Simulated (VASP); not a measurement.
These are PBE GGA, VASP's PBE PAW potentials (set 64) (plane waves; VASP) values and carry that method's errors.

The input files of a VASP run:

KPOINTS:
```
Automatic mesh
0
Gamma
8 8 1
0 0 0
```

INCAR:
```
# general
SYSTEM =Pb(100) slab
PREC   =Normal
ENCUT  =400   # plane-wave cut-off (eV)
LREAL  =F
LASPH  =T   # aspherical one-centre terms

# electronic loop
EDIFF  =1E-6
NELM   =100   # most electronic steps
NELMIN =4
ALGO   =Normal
LMAXMIX=4

# smearing
ISMEAR =1   # Methfessel-Paxton
SIGMA  =0.1   # width (eV)

# functional
GGA    =PE   # PBE

# output
LWAVE  =F
LCHARG =F
LORBIT =11   # lm-projected
LVHAR  =T

# other
LDIPOL =T
IDIPOL =3
DIPOL  =0.5 0.5 0.5
```

POSCAR:
```
Pb(100) slab
3.5561340
  0.9999999003   0.0000000000   0.0000000000
  0.0000000000   0.9999999003   0.0000000000
  0.0000000000   0.0000000000   8.5281344253
Pb
6
direct
  0.0000000000   0.5000000000   0.2959774038
  0.5000000000   0.0000000000   0.3720282680
  0.0000000000   0.5000000000   0.4580313213
  0.5000000000   0.0000000000   0.5419686787
  0.0000000000   0.5000000000   0.6279717320
  0.5000000000   0.0000000000   0.7040225962
```

POTCAR, in this order: Pb_d (PBE.64 set). Program: vasp_std. Read from the step before: WAVECAR.

Output

**OSZICAR**
```
       N       E                     dE             d eps       ncg     rms          rms(c)
DAV:   1    -0.208668848435E+02   -0.20867E+02   -0.50235E-04  1916   0.467E-01    0.206E-02
DAV:   2    -0.208669074999E+02   -0.22656E-04   -0.20168E-03  2212   0.876E-01    0.256E-02
DAV:   3    -0.208667822404E+02    0.12526E-03   -0.54625E-04  1286   0.473E-01    0.200E-03
DAV:   4    -0.208667832096E+02   -0.96917E-06   -0.93940E-06  1498   0.292E-02
   1 F= -.20866783E+02 E0= -.20866032E+02  d E =-.225381E-02
```

OUTCAR:
```
------------------------ aborting loop because EDIFF is reached ----------------------------------------
  FORCE on cell =-STRESS in cart. coord.  units (eV):
  Direction    XX          YY          ZZ          XY          YZ          ZX
  --------------------------------------------------------------------------------------
  Total       -0.3458952     -0.3458952     -0.1594647      0.0000000      0.0000000      0.0000000
  in kB       -1.4449966     -1.4449966     -0.6661728      0.0000000      0.0000000      0.0000000
  external PRESSURE =      -1.1853887 kB  Pullay stress =       0.0000000 kB
  volume of cell :      383.52
      direct lattice vectors                 reciprocal lattice vectors
     3.556133646  0.000000000  0.000000000     0.281204280  0.000000000  0.000000000
     0.000000000  3.556133646  0.000000000     0.000000000  0.281204280  0.000000000
     0.000000000  0.000000000 30.327188786     0.000000000  0.000000000  0.032973712
 POSITION                                       TOTAL-FORCE (eV/Angst)
 -----------------------------------------------------------------------------------
      0.00000      1.77807      8.97616         0.000000     -0.000000      0.000194
      1.77807      0.00000     11.28257         0.000000     -0.000000      0.014063
      0.00000      1.77807     13.89080         0.000000      0.000000     -0.014724
      1.77807      0.00000     16.43639         0.000000     -0.000000      0.014724
      0.00000      1.77807     19.04462         0.000000      0.000000     -0.014063
      1.77807      0.00000     21.35103        -0.000000     -0.000000     -0.000194
 -----------------------------------------------------------------------------------
    total drift:                                0.000000      0.000000     -0.000000
  FREE ENERGIE OF THE ION-ELECTRON SYSTEM (eV)
  ---------------------------------------------------
  free  energy   TOTEN  =       -20.8667832096 eV

  energy  without entropy=      -20.8645293973  energy(sigma->0) =      -20.86603194

 total charge

# of ion       s       p       d       tot
------------------------------------------
    1        1.397   0.726   9.802  11.925
    2        1.401   0.740   9.808  11.950
    3        1.408   0.714   9.805  11.927
    4        1.408   0.714   9.805  11.927
    5        1.401   0.740   9.808  11.950
    6        1.397   0.726   9.802  11.925
--------------------------------------------------
tot          8.412   4.361  58.833  71.605
```
(Selected blocks of OUTCAR.)

The cell is a thin slab with vacuum, built from Pb (fcc): (100) face.
